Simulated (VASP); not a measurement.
Method: optB86b-vdW, VASP's PBE PAW potentials (set 64) (plane waves; VASP).

The input files of a VASP run:

**POSCAR**
```
K2S
3.6851220
  0.0000000000   0.9999999345   0.9999999345
  0.9999999345   0.0000000000   0.9999999345
  0.9999999345   0.9999999345   0.0000000000
K S
2 1
Direct
  0.2500000000   0.2500000000   0.2500000000
  0.7500000000   0.7500000000   0.7500000000
  0.0000000000   0.0000000000   0.0000000000
```

**INCAR**
```
! general
SYSTEM  =K2S
PREC    =Accurate
ENCUT   =520
LREAL   =.FALSE.
LASPH   =.TRUE.

! electronic loop
EDIFF   =1E-7
NELM    =100
ALGO    =Normal

! smearing
ISMEAR  =-5

! functional
GGA     =MK
LUSE_VDW=.TRUE.
AGGAC   =0.0
PARAM1  =0.1234
PARAM2  =1.0

! ions
ISIF    =2

! output
LWAVE   =.FALSE.
LCHARG  =.TRUE.
LORBIT  =11
NEDOS   =601

! other
LEFG    =.TRUE.
```

File KPOINTS:
```
Automatic mesh
0
Gamma
6 6 6
0 0 0
```

POTCAR, in this order: K_sv S (PBE.64 set). Program: vasp_std.

Output

### OUTCAR
```
 ion  position               nearest neighbor table
   1  0.250  0.250  0.250-   3 3.19   3 3.19   3 3.19   3 3.19   2 3.69   2 3.69   2 3.69   2 3.69
                             2 3.69   2 3.69
   2  0.750  0.750  0.750-   3 3.19   3 3.19   3 3.19   3 3.19   1 3.69   1 3.69   1 3.69   1 3.69
                             1 3.69   1 3.69
   3  0.000  0.000  0.000-   1 3.19   2 3.19   2 3.19   2 3.19   2 3.19   1 3.19   1 3.19   1 3.19
  LATTYP: Found a face centered cubic cell.
 ALAT       =     7.3702435172
 Subroutine PRICEL returns:
 Original cell was already a primitive cell.
 Subroutine GETGRP returns: Found 48 space group operations
The static configuration has the point symmetry O_h .
The dynamic configuration has the point symmetry O_h .
 Subroutine INISYM returns: Found 48 space group operations
 Subroutine IBZKPT returns following result:
 Found     16 irreducible k-points:

 Following reciprocal coordinates:
            Coordinates               Weight
  0.000000  0.000000  0.000000      1.000000
  0.166667  0.000000  0.000000      8.000000
  0.333333  0.000000  0.000000      8.000000
  0.500000  0.000000  0.000000      4.000000
  0.166667  0.166667  0.000000      6.000000
  0.333333  0.166667  0.000000     24.000000
...
```

OSZICAR:
```
       N       E                     dE             d eps       ncg     rms          rms(c)
DAV:   1     0.167158038378E+03    0.16716E+03   -0.11393E+04   512   0.131E+03
DAV:   2     0.803282176198E+01   -0.15913E+03   -0.15782E+03   568   0.346E+02
DAV:   3    -0.485629121927E+01   -0.12889E+02   -0.12870E+02   968   0.780E+01
DAV:   4    -0.513563533627E+01   -0.27934E+00   -0.27927E+00   728   0.109E+01
DAV:   5    -0.514781385375E+01   -0.12179E-01   -0.12178E-01   840   0.142E+00    0.549E+00
DAV:   6    -0.377968874376E+01    0.13681E+01   -0.42398E+00   624   0.885E+00    0.499E+00
DAV:   7    -0.369969451451E+01    0.79994E-01   -0.10489E+00   648   0.383E+00    0.387E+00
DAV:   8    -0.371098562130E+01   -0.11291E-01   -0.21092E-01   576   0.210E+00    0.517E-01
DAV:   9    -0.370432146236E+01    0.66642E-02   -0.62976E-02   616   0.878E-01    0.480E-01
DAV:  10    -0.370777358593E+01   -0.34521E-02   -0.52887E-03   528   0.371E-01    0.121E-01
DAV:  11    -0.370800300793E+01   -0.22942E-03   -0.15487E-03   616   0.146E-01    0.490E-02
DAV:  12    -0.370815547729E+01   -0.15247E-03   -0.56304E-04   552   0.829E-02    0.680E-02
DAV:  13    -0.370815097927E+01    0.44980E-05   -0.13994E-04   760   0.387E-02    0.480E-03
DAV:  14    -0.370815154890E+01   -0.56963E-06   -0.16279E-06   592   0.744E-03    0.311E-03
DAV:  15    -0.370815182924E+01   -0.28034E-06   -0.73346E-07   480   0.423E-03    0.781E-04
DAV:  16    -0.370815184920E+01   -0.19959E-07   -0.23434E-08   624   0.109E-03
   1 F= -.37081518E+01 E0= -.37081518E+01  d E =0.000000E+00
```

**OUTCAR**
```
------------------------ aborting loop because EDIFF is reached ----------------------------------------
  FORCE on cell =-STRESS in cart. coord.  units (eV):
  Direction    XX          YY          ZZ          XY          YZ          ZX
  --------------------------------------------------------------------------------------
  Total       -0.0368270     -0.0368270     -0.0368270     -0.0000000      0.0000000     -0.0000000
  in kB       -0.5895102     -0.5895102     -0.5895102     -0.0000000      0.0000000     -0.0000000
  external PRESSURE =      -0.5895102 kB  Pullay stress =       0.0000000 kB
  volume of cell :      100.09
      direct lattice vectors                 reciprocal lattice vectors
     0.000000000  3.685121759  3.685121759    -0.135680727  0.135680727  0.135680727
     3.685121759  0.000000000  3.685121759     0.135680727 -0.135680727  0.135680727
     3.685121759  3.685121759  0.000000000     0.135680727  0.135680727 -0.135680727
  FREE ENERGIE OF THE ION-ELECTRON SYSTEM (eV)
  ---------------------------------------------------
  free  energy   TOTEN  =        -3.7081518492 eV

  energy  without entropy=       -3.7081518492  energy(sigma->0) =       -3.70815185

 total charge

# of ion       s       p       d       tot
------------------------------------------
    1        1.965   5.557   0.036   7.558
    2        1.965   5.557   0.036   7.558
    3        1.318   2.396   0.000   3.714
--------------------------------------------------
tot          5.248  13.511   0.072  18.831

 Electric field gradients after diagonalization (V/A^2)
 (convention: |V_zz| > |V_xx| > |V_yy|)
----------------------------------------------------------------------
 ion       V_xx      V_yy      V_zz     asymmetry (V_yy - V_xx)/ V_zz
----------------------------------------------------------------------
   1      -0.000    -0.000     0.000       0.000
   2      -0.000    -0.000     0.000       0.000
   3       0.000     0.000    -0.001       0.000
```
(Selected blocks of OUTCAR.)

The compound is K2S in the antifluorite structure. It was relaxed first.
